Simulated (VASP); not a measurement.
Output of a VASP run:

OSZICAR:
```
       N       E                     dE             d eps       ncg     rms          rms(c)
DAV:   1     0.199421150917E+03    0.19942E+03   -0.12135E+04   578   0.165E+03
DAV:   2     0.970223987036E+01   -0.18972E+03   -0.18620E+03   618   0.388E+02
DAV:   3    -0.130499338488E+02   -0.22752E+02   -0.22397E+02   772   0.127E+02
DAV:   4    -0.137145716373E+02   -0.66464E+00   -0.66413E+00   723   0.238E+01
DAV:   5    -0.137330947742E+02   -0.18523E-01   -0.18521E-01   928   0.384E+00    0.810E+00
DAV:   6    -0.132375938208E+02    0.49550E+00   -0.12472E+00   860   0.124E+01    0.595E+00
DAV:   7    -0.132158084136E+02    0.21785E-01   -0.29815E-01   768   0.373E+00    0.195E+00
DAV:   8    -0.132153012235E+02    0.50719E-03   -0.27226E-02   776   0.175E+00    0.622E-01
DAV:   9    -0.132157929594E+02   -0.49174E-03   -0.25043E-03   741   0.427E-01    0.144E-01
DAV:  10    -0.132157944459E+02   -0.14865E-05   -0.31784E-04   864   0.152E-01    0.761E-02
DAV:  11    -0.132158543869E+02   -0.59941E-04   -0.91686E-05   669   0.633E-02    0.239E-02
DAV:  12    -0.132158535464E+02    0.84046E-06   -0.37382E-06   780   0.150E-02
   1 F= -.13215854E+02 E0= -.13215854E+02  d E =-.132159E+02
       N       E                     dE             d eps       ncg     rms          rms(c)
DAV:   1    -0.132166029345E+02   -0.74855E-03   -0.24962E-02   741   0.225E+00    0.175E-01
DAV:   2    -0.132160983347E+02    0.50460E-03   -0.13871E-03   778   0.580E-01    0.796E-02
DAV:   3    -0.132159437826E+02    0.15455E-03   -0.40179E-04   744   0.314E-01    0.182E-02
DAV:   4    -0.132159405546E+02    0.32280E-05   -0.24599E-05   890   0.512E-02    0.794E-03
DAV:   5    -0.132159406990E+02   -0.14435E-06   -0.17070E-06   529   0.175E-02
   2 F= -.13215941E+02 E0= -.13215941E+02  d E =-.871526E-04
       N       E                     dE             d eps       ncg     rms          rms(c)
DAV:   1    -0.132159923457E+02   -0.51791E-04   -0.14576E-03   738   0.546E-01    0.419E-02
DAV:   2    -0.132159639942E+02    0.28351E-04   -0.83180E-05   768   0.142E-01    0.195E-02
DAV:   3    -0.132159545466E+02    0.94476E-05   -0.23472E-05   743   0.762E-02    0.458E-03
DAV:   4    -0.132159533742E+02    0.11724E-05   -0.10418E-06   319   0.125E-02    0.196E-03
DAV:   5    -0.132159525707E+02    0.80356E-06   -0.47512E-07   306   0.737E-03
   3 F= -.13215953E+02 E0= -.13215953E+02  d E =-.990243E-04
```

### OUTCAR
```
------------------------ aborting loop because EDIFF is reached ----------------------------------------
  FORCE on cell =-STRESS in cart. coord.  units (eV):
  Direction    XX          YY          ZZ          XY          YZ          ZX
  --------------------------------------------------------------------------------------
  Total        0.0176657      0.0176658      0.0386227      0.0000000      0.0000000      0.0000000
  in kB        0.3603454      0.3603454      0.7878238      0.0000000      0.0000000      0.0000000
  external PRESSURE =       0.5028382 kB  Pullay stress =       0.0000000 kB
  volume of cell :       78.55
      direct lattice vectors                 reciprocal lattice vectors
     3.701750524 -0.000000000  0.000000000     0.270142462  0.155966809 -0.000000000
    -1.850875262  3.205810279  0.000000000     0.000000000  0.311933618 -0.000000000
    -0.000000000  0.000000000  6.618791798    -0.000000000 -0.000000000  0.151084976
  FREE ENERGIE OF THE ION-ELECTRON SYSTEM (eV)
  ---------------------------------------------------
  free  energy   TOTEN  =       -13.2159525707 eV

  energy  without entropy=      -13.2159525707  energy(sigma->0) =      -13.21595257

 reached required accuracy - stopping structural energy minimisation
```
(Selected blocks of OUTCAR.)

### POSCAR
```
SnS2
1
    3.7037988572     0.0000000000    -0.0000000000
   -1.8518994286     3.2075841882    -0.0000000000
   -0.0000000000    -0.0000000000     6.6216407557
Sn S
1 2
Direct
  0.0000000000   0.0000000000   0.0000000000
  0.3333330000   0.6666670000   0.2234340735
  0.6666670000   0.3333330000   0.7765659265
```

Problem. Write an INCAR and KPOINTS that could have produced this output.

Solution. Several could match; the one computed here: the input of the run itself, PBE GGA, plane waves, VASP's PBE PAW potentials (set 64).

INCAR:
```
SYSTEM = SnS2
PREC = Accurate
ENCUT = 480
EDIFF = 1E-6
NELM = 100
ALGO = Normal
LREAL = .FALSE.
LASPH = .TRUE.
ISMEAR = 0
SIGMA = 0.05
GGA = PE
LMAXMIX = 4
LWAVE = .FALSE.
LCHARG = .FALSE.
IBRION = 2
ISIF = 3
NSW = 60
EDIFFG = -0.02
```

KPOINTS:
```
Automatic
0
gamma
  6 6 3
```

POTCAR, in this order: Sn_d S (PBE.64 set). Program: vasp_std.

Without a dispersion term in the relaxation, distances and binding between the weakly bound layers, chains or molecules are unreliable, and so is what depends on them.

The compound is SnS2 in the 1T layered structure. This run relaxes it. Symmetry was kept, so distortions that lower it aren't found. The start is the result of an earlier pass.
